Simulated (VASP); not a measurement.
These are optB88-vdW, VASP's PBE PAW potentials (set 64) (plane waves; VASP) values and carry that method's errors.

The input files of a VASP run:

KPOINTS:
```
Regular mesh
0
gamma
 7 7 4
```

### INCAR
```
# general
SYSTEM   = ZrS2
PREC     = Accurate
ENCUT    = 520
LREAL    = F
LASPH    = T

# electronic loop
EDIFF    = 1E-7
NELM     = 100
ALGO     = Normal
LMAXMIX  = 4

# smearing
ISMEAR   = 0
SIGMA    = 0.05

# functional
GGA      = BO
LUSE_VDW = T
AGGAC    = 0.0
PARAM1   = 0.1833333333
PARAM2   = 0.22

# ions
IBRION   = 2
NSW      = 30
ISIF     = 4
EDIFFG   = -0.01

# output
LWAVE    = F
LCHARG   = F
```

### POSCAR
```
ZrS2
1
    1.8023617661    -3.1217821745     0.0000000000
    1.8023617661     3.1217821745     0.0000000000
    0.0000000000     0.0000000000     5.7082095406
Zr S
1 2
Direct
  0.0000000000   0.0000000000   0.0000000000
  0.3333330000   0.6666670000   0.2497033571
  0.6666670000   0.3333330000   0.7502966429
```

POTCAR, in this order: Zr_sv S (PBE.64 set). Program: vasp_std.

What VASP printed:

**OUTCAR**
```
 ion  position               nearest neighbor table
   1  0.000  0.000  0.000-   2 2.52   3 2.52   3 2.52   2 2.52   3 2.52   2 2.52
   2  0.333  0.667  0.250-   1 2.52   1 2.52   1 2.52
   3  0.667  0.333  0.750-   1 2.52   1 2.52   1 2.52
  LATTYP: Found a hexagonal cell.
 ALAT       =     3.6047235512
 C/A-ratio  =     1.5835360075
 Subroutine PRICEL returns:
 Original cell was already a primitive cell.
 Subroutine GETGRP returns: Found 12 space group operations
The static configuration has the point symmetry D_3d.
The dynamic configuration has the point symmetry D_3d.
 Subroutine INISYM returns: Found 12 space group operations
 Subroutine IBZKPT returns following result:
 Found     28 irreducible k-points:

 Following reciprocal coordinates:
            Coordinates               Weight
  0.000000  0.000000  0.000000      1.000000
  0.142857  0.000000  0.000000      6.000000
  0.285714  0.000000  0.000000      6.000000
  0.428571  0.000000  0.000000      6.000000
  0.142857  0.142857  0.000000      6.000000
  0.285714  0.142857  0.000000     12.000000
  0.428571  0.142857  0.000000      6.000000
...
```

### OSZICAR
```
       N       E                     dE             d eps       ncg     rms          rms(c)
DAV:   1     0.182370080776E+03    0.18237E+03   -0.12363E+04   896   0.139E+03
DAV:   2    -0.832425775426E+01   -0.19069E+03   -0.18764E+03  1184   0.318E+02
DAV:   3    -0.176733403651E+02   -0.93491E+01   -0.93364E+01  1648   0.669E+01
DAV:   4    -0.178288792200E+02   -0.15554E+00   -0.15551E+00  1200   0.766E+00
DAV:   5    -0.178322036092E+02   -0.33244E-02   -0.33243E-02  1512   0.954E-01    0.180E+01
DAV:   6    -0.157903246640E+02    0.20419E+01   -0.86786E+00  1056   0.165E+01    0.891E+00
DAV:   7    -0.157411052876E+02    0.49219E-01   -0.66168E-01  1392   0.486E+00    0.427E+00
DAV:   8    -0.157506117384E+02   -0.95065E-02   -0.82052E-02  1280   0.204E+00    0.828E-01
DAV:   9    -0.157506780860E+02   -0.66348E-04   -0.11874E-02  1144   0.751E-01    0.448E-01
DAV:  10    -0.157509115338E+02   -0.23345E-03   -0.16331E-03  1272   0.308E-01    0.181E-01
DAV:  11    -0.157508722964E+02    0.39237E-04   -0.12384E-04  1240   0.929E-02    0.485E-02
DAV:  12    -0.157508890191E+02   -0.16723E-04   -0.33532E-05  1120   0.482E-02    0.186E-02
DAV:  13    -0.157508886282E+02    0.39083E-06   -0.13757E-06  1320   0.659E-03    0.114E-02
DAV:  14    -0.157508885714E+02    0.56824E-07   -0.63941E-07  1272   0.491E-03
   1 F= -.15750889E+02 E0= -.15750889E+02  d E =-.157509E+02
       N       E                     dE             d eps       ncg     rms          rms(c)
DAV:   1    -0.157837540643E+02   -0.32865E-01   -0.34228E+00   896   0.981E+00    0.120E+00
DAV:   2    -0.157901020040E+02   -0.63479E-02   -0.13774E-01  1088   0.234E+00    0.573E-01
DAV:   3    -0.157893863103E+02    0.71569E-03   -0.35345E-03  1400   0.393E-01    0.352E-01
DAV:   4    -0.157892266410E+02    0.15967E-03   -0.18276E-03  1080   0.264E-01    0.568E-02
DAV:   5    -0.157892123306E+02    0.14310E-04   -0.18340E-04  1104   0.884E-02    0.512E-02
DAV:   6    -0.157892101070E+02    0.22236E-05   -0.40685E-05  1072   0.394E-02    0.228E-02
DAV:   7    -0.157892089811E+02    0.11259E-05   -0.80691E-06  1128   0.175E-02    0.951E-03
DAV:   8    -0.157892089719E+02    0.91645E-08   -0.24445E-07   976   0.346E-03
   2 F= -.15789209E+02 E0= -.15789209E+02  d E =-.383204E-01
       N       E                     dE             d eps       ncg     rms          rms(c)
DAV:   1    -0.157938488045E+02   -0.46398E-02   -0.16709E+00   896   0.685E+00    0.855E-01
DAV:   2    -0.157971673310E+02   -0.33185E-02   -0.68521E-02  1064   0.164E+00    0.390E-01
DAV:   3    -0.157968378609E+02    0.32947E-03   -0.16404E-03  1392   0.270E-01    0.235E-01
DAV:   4    -0.157967484062E+02    0.89455E-04   -0.10006E-03  1088   0.193E-01    0.370E-02
DAV:   5    -0.157967402277E+02    0.81785E-05   -0.10269E-04  1080   0.661E-02    0.339E-02
DAV:   6    -0.157967386450E+02    0.15827E-05   -0.26348E-05  1072   0.307E-02    0.165E-02
DAV:   7    -0.157967380305E+02    0.61447E-06   -0.46169E-06  1104   0.136E-02    0.640E-03
DAV:   8    -0.157967380305E+02    0.10459E-10   -0.99500E-08   648   0.251E-03
   3 F= -.15796738E+02 E0= -.15796738E+02  d E =-.458495E-01
       N       E                     dE             d eps       ncg     rms          rms(c)
DAV:   1    -0.158088502799E+02   -0.12112E-01   -0.57041E-01   896   0.609E+00    0.599E-01
DAV:   2    -0.158009814962E+02    0.78688E-02   -0.36091E-02  1040   0.125E+00    0.319E-01
DAV:   3    -0.157998329106E+02    0.11486E-02   -0.28304E-03  1248   0.368E-01    0.130E-01
DAV:   4    -0.157995159360E+02    0.31697E-03   -0.73797E-04  1216   0.202E-01    0.452E-02
DAV:   5    -0.157995057529E+02    0.10183E-04   -0.93246E-05  1136   0.653E-02    0.184E-02
DAV:   6    -0.157995064654E+02   -0.71245E-06   -0.10318E-05  1160   0.209E-02    0.850E-03
DAV:   7    -0.157995070528E+02   -0.58744E-06   -0.22863E-06  1168   0.103E-02    0.331E-03
DAV:   8    -0.157995071228E+02   -0.70024E-07   -0.10120E-07   624   0.295E-03
   4 F= -.15799507E+02 E0= -.15799507E+02  d E =-.276909E-02
       N       E                     dE             d eps       ncg     rms          rms(c)
DAV:   1    -0.158026046180E+02   -0.30976E-02   -0.16856E-01   896   0.331E+00    0.326E-01
DAV:   2    -0.158002914481E+02    0.23132E-02   -0.10613E-02  1032   0.679E-01    0.173E-01
DAV:   3    -0.157999519884E+02    0.33946E-03   -0.83610E-04  1256   0.199E-01    0.706E-02
DAV:   4    -0.157998583892E+02    0.93599E-04   -0.21981E-04  1208   0.110E-01    0.242E-02
DAV:   5    -0.157998555348E+02    0.28545E-05   -0.27678E-05  1144   0.353E-02    0.995E-03
DAV:   6    -0.157998557226E+02   -0.18786E-06   -0.30450E-06  1168   0.114E-02    0.460E-03
DAV:   7    -0.157998558883E+02   -0.16569E-06   -0.68181E-07  1104   0.566E-03    0.180E-03
DAV:   8    -0.157998559139E+02   -0.25626E-07   -0.30316E-08   552   0.161E-03
   5 F= -.15799856E+02 E0= -.15799856E+02  d E =-.311788E-02
```

### OUTCAR
```
------------------------ aborting loop because EDIFF is reached ----------------------------------------
  FORCE on cell =-STRESS in cart. coord.  units (eV):
  Direction    XX          YY          ZZ          XY          YZ          ZX
  --------------------------------------------------------------------------------------
  Total        1.0746110      1.0746111      1.0875915      0.0000000     -0.0000000      0.0000000
  in kB       26.8032473     26.8032478     27.1270102      0.0000000     -0.0000000      0.0000000
  external PRESSURE =      26.9111684 kB  Pullay stress =       0.0000000 kB
  volume of cell :       64.24
      direct lattice vectors                 reciprocal lattice vectors
     1.817473839 -3.147957059  0.000000000     0.275107124 -0.158833170  0.000000000
     1.817473839  3.147957059  0.000000000     0.275107124  0.158833170  0.000000000
    -0.000000000 -0.000000000  5.613678048    -0.000000000  0.000000000  0.178136329
 POSITION                                       TOTAL-FORCE (eV/Angst)
 -----------------------------------------------------------------------------------
      0.00000     -0.00000      0.00000         0.000000      0.000000      0.000000
      1.81747      1.04932      1.46432        -0.000000     -0.000000     -0.002636
      1.81747     -1.04932      4.14936         0.000000      0.000000      0.002636
 -----------------------------------------------------------------------------------
    total drift:                               -0.000000      0.000000      0.000000
  FREE ENERGIE OF THE ION-ELECTRON SYSTEM (eV)
  ---------------------------------------------------
  free  energy   TOTEN  =       -15.7998559139 eV

  energy  without entropy=      -15.7998559139  energy(sigma->0) =      -15.79985591

 reached required accuracy - stopping structural energy minimisation
```
(Selected blocks of OUTCAR.)

### CONTCAR
```
ZrS2
   1.00000000000000
     1.8174738394112380   -3.1479570590562354    0.0000000000000000
     1.8174738394112380    3.1479570590562354    0.0000000000000000
    -0.0000000000000000   -0.0000000000000000    5.6136780479531190
  Zr              S
     1     2
Direct
     0.0000000000000000    0.0000000000000000    0.0000000000000000
     0.3333330000000032    0.6666669999999968    0.2608478606846148
     0.6666669999999968    0.3333330000000032    0.7391521393153853
```

### OUTCAR
```
 val. band max:        5.5088262334   @ k =   0.0000   0.0000   0.0000

 cond. band min:       6.1066753006   @ k =   0.4286   0.0000   0.5000


 Fermi energy:         5.8649274865

 k-point     1 :       0.0000    0.0000    0.0000
  band No.  band energies     occupation
      1     -43.8289      2.00000
      2     -21.8861      2.00000
      3     -21.7343      2.00000
      4     -21.7343      2.00000
      5      -7.6619      2.00000
      6      -5.9582      2.00000
      7       0.5331      2.00000
      8       2.4238      2.00000
      9       2.4238      2.00000
     10       5.1516      2.00000
     11       5.1516      2.00000
     12       5.5088      2.00000
     13       6.7886      0.00000
     14       6.7886      0.00000
     15       7.4708      0.00000
     16       9.9102      0.00000

 k-point     2 :       0.1429    0.0000    0.0000
  band No.  band energies     occupation
      1     -43.8249      2.00000
      2     -21.8745      2.00000
      3     -21.7882      2.00000
      4     -21.7458      2.00000
      5      -7.4502      2.00000
      6      -6.0216      2.00000
      7       0.8286      2.00000
      8       2.2876      2.00000
      9       2.5443      2.00000
     10       3.9586      2.00000
     11       4.6397      2.00000
     12       5.3046      2.00000
     13       6.8245      0.00000
     14       7.3488      0.00000
     15       7.7068      0.00000
     16       9.7836      0.00000

 k-point     3 :       0.2857    0.0000    0.0000
  band No.  band energies     occupation
      1     -43.8160      2.00000
      2     -21.9078      2.00000
      3     -21.8471      2.00000
      4     -21.7717      2.00000
      5      -6.9385      2.00000
      6      -6.1533      2.00000
      7       1.5286      2.00000
      8       2.0187      2.00000
      9       2.4840      2.00000
     10       2.7461      2.00000
     11       4.0583      2.00000
     12       4.4201      2.00000
     13       6.5015      0.00000
...
```

The compound is ZrS2 in the 1T layered structure. This cell is one point of a volume scan, at 0.94 of the reference volume. Symmetry was kept, so distortions that lower it aren't found.
